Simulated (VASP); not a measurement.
Energy against volume of Mg2Sn (antifluorite). Calculation: RPBE GGA, VASP's PBE PAW potentials (set 64) (plane waves; VASP 6.6.1). Run with 520 eV cut-off, 8×8×8 Γ-centred mesh, first-order Methfessel-Paxton smearing of 0.10 eV, potentials Mg Sn_d.

```json
[
 {"V (Å³/atom)": "25.451", "E (eV/atom)": "-2.22488"},
 {"V (Å³/atom)": "26.263", "E (eV/atom)": "-2.23497"},
 {"V (Å³/atom)": "27.075", "E (eV/atom)": "-2.23816"},
 {"V (Å³/atom)": "27.888", "E (eV/atom)": "-2.23543"}
]
```

Q: Fit these four points and predict the energy of the run at 28.700 Å³/atom.

A: A cubic in V^(−2/3), the third-order Birch-Murnaghan form, passes through the four points with V0 = 27.09 Å³/atom and B0 = 39 GPa, and gives -2.2276 eV/atom there. The run gave -2.2277 eV/atom, -0.1 meV/atom from the fit; all five points give B0 = 39 GPa.

The compound is Mg2Sn in the antifluorite structure. It was relaxed first, which changed the volume by +5 %.
